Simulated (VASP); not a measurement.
These are PBEsol GGA, VASP's PBE PAW potentials (set 64) (plane waves; VASP) values and carry that method's errors.

VASP ran on this input.

**INCAR**
```
SYSTEM = TaSe2
PREC = Accurate; ENCUT = 400; LREAL = .False.
LASPH = .True.
EDIFF = 1E-6; NELM = 100; ALGO = Normal
LMAXMIX = 6
ISMEAR = 1; SIGMA = 0.1
GGA = PS
IBRION = 2; NSW = 60; ISIF = 3
EDIFFG = -0.02
LWAVE = .False.; LCHARG = .False.
```

### POSCAR
```
TaSe2
1.0
  3.4223119586   0.0000000000   0.0000000000
 -1.7111559793   2.9638092340   0.0000000000
  0.0000000000   0.0000000000  13.0241348317
Ta Se
2 4
Cartesian
 -0.0000017112   1.9758738106   3.2560337079
  1.7111576905   0.9879354234   9.7681011238
 -0.0000017112   1.9758738106  11.4373400821
  1.7111576905   0.9879354234   1.5867947496
  1.7111576905   0.9879354234   4.9252726663
 -0.0000017112   1.9758738106   8.0988621654
```

File KPOINTS:
```
Automatic
0
G
9 9 3
0 0 0
```

POTCAR, in this order: Ta_pv Se (PBE.64 set). Program: vasp_std.

The resulting files:

**OSZICAR**
```
       N       E                     dE             d eps       ncg     rms          rms(c)
DAV:   1     0.302776526185E+03    0.30278E+03   -0.20331E+04  1432   0.127E+03
DAV:   2    -0.287443034841E+02   -0.33152E+03   -0.32405E+03  1608   0.318E+02
DAV:   3    -0.472833808231E+02   -0.18539E+02   -0.18147E+02  1599   0.692E+01
DAV:   4    -0.476770011719E+02   -0.39362E+00   -0.39154E+00  1576   0.100E+01
DAV:   5    -0.476870880058E+02   -0.10087E-01   -0.10074E-01  1676   0.143E+00    0.225E+01
DAV:   6    -0.457770094400E+02    0.19101E+01   -0.10254E+01  1507   0.159E+01    0.105E+01
DAV:   7    -0.455357699297E+02    0.24124E+00   -0.26609E+00  1521   0.676E+00    0.377E+00
DAV:   8    -0.454742848088E+02    0.61485E-01   -0.33999E-01  1640   0.328E+00    0.679E-01
DAV:   9    -0.454719931916E+02    0.22916E-02   -0.32230E-02  1692   0.826E-01    0.299E-01
DAV:  10    -0.454713187369E+02    0.67445E-03   -0.13115E-02  1693   0.635E-01    0.117E-01
DAV:  11    -0.454711862790E+02    0.13246E-03   -0.20487E-03  1572   0.226E-01    0.561E-02
DAV:  12    -0.454712021650E+02   -0.15886E-04   -0.15480E-04  1575   0.739E-02    0.128E-02
DAV:  13    -0.454712062692E+02   -0.41042E-05   -0.10414E-05  1495   0.168E-02    0.360E-03
DAV:  14    -0.454712066499E+02   -0.38069E-06   -0.76052E-07   879   0.520E-03
   1 F= -.45471207E+02 E0= -.45470293E+02  d E =-.454712E+02
```

**OUTCAR**
```
------------------------ aborting loop because EDIFF is reached ----------------------------------------
  FORCE on cell =-STRESS in cart. coord.  units (eV):
  Direction    XX          YY          ZZ          XY          YZ          ZX
  --------------------------------------------------------------------------------------
  Total       -0.0766573     -0.0766573      0.0332546      0.0000000     -0.0000000      0.0000000
  in kB       -0.9297059     -0.9297060      0.4033139      0.0000000     -0.0000000      0.0000000
  external PRESSURE =      -0.4853660 kB  Pullay stress =       0.0000000 kB
  volume of cell :      132.10
      direct lattice vectors                 reciprocal lattice vectors
     3.422311959  0.000000000  0.000000000     0.292200130  0.168701816  0.000000000
    -1.711155979  2.963809234  0.000000000     0.000000000  0.337403632  0.000000000
     0.000000000  0.000000000 13.024134832     0.000000000  0.000000000  0.076780532
  FREE ENERGIE OF THE ION-ELECTRON SYSTEM (eV)
  ---------------------------------------------------
  free  energy   TOTEN  =       -45.4712066499 eV

  energy  without entropy=      -45.4684669052  energy(sigma->0) =      -45.47029340

 reached required accuracy - stopping structural energy minimisation
```
(Selected blocks of OUTCAR.)

OUTCAR:
```
 val. band max:        3.8519922014   @ k =   0.2222   0.2222   0.0000

 cond. band min:       3.8679020893   @ k =   0.2222   0.2222   0.3333


 Fermi energy:         3.8542556756

 k-point     1 :       0.0000    0.0000    0.0000
  band No.  band energies     occupation
      1     -30.6189      2.00000
      2     -30.6188      2.00000
      3     -30.5328      2.00000
      4     -30.5328      2.00000
      5     -30.5328      2.00000
      6     -30.5327      2.00000
      7     -10.4063      2.00000
      8     -10.1753      2.00000
      9      -9.2380      2.00000
     10      -8.8534      2.00000
     11      -2.2445      2.00000
     12      -1.1634      2.00000
     13       1.1995      2.00000
     14       1.9427      2.00000
     15       1.9427      2.00000
     16       1.9684      2.00000
     17       1.9684      2.00000
     18       3.0196      2.00000
     19       3.0197      2.00000
     20       3.0954      2.00000
     21       3.0954      2.00000
     22       3.6205      2.00463
     23       4.1596     -0.00014
     24       5.0889     -0.00000
     25       7.1730      0.00000
     26       7.1861      0.00000
     27       7.1897      0.00000

 k-point     2 :       0.1111    0.0000    0.0000
  band No.  band energies     occupation
      1     -30.6134      2.00000
      2     -30.6134      2.00000
      3     -30.5598      2.00000
      4     -30.5598      2.00000
      5     -30.5390      2.00000
      6     -30.5390      2.00000
      7     -10.2438      2.00000
      8     -10.0150      2.00000
      9      -9.1588      2.00000
     10      -8.7924      2.00000
     11      -2.0288      2.00000
     12      -0.9561      2.00000
     13       1.0355      2.00000
     14       1.3646      2.00000
     15       1.4073      2.00000
     16       2.0774      2.00000
     17       2.1193      2.00000
     18       2.3879      2.00000
     19       2.7257      2.00000
     20       2.8132      2.00000
     21       2.9219      2.00000
...
```

Without a dispersion term in the relaxation, distances and binding between the weakly bound layers, chains or molecules are unreliable, and so is what depends on them. Unless said otherwise, spin-orbit coupling is left out, though it shifts the bands of the heavy elements here.

The structure comes from a computed database's TaSe2 entry (P6_3/mmc); how it stands against other phases isn't given here. It was relaxed first, which changed the volume by -6 %. The start is the result of an earlier pass.
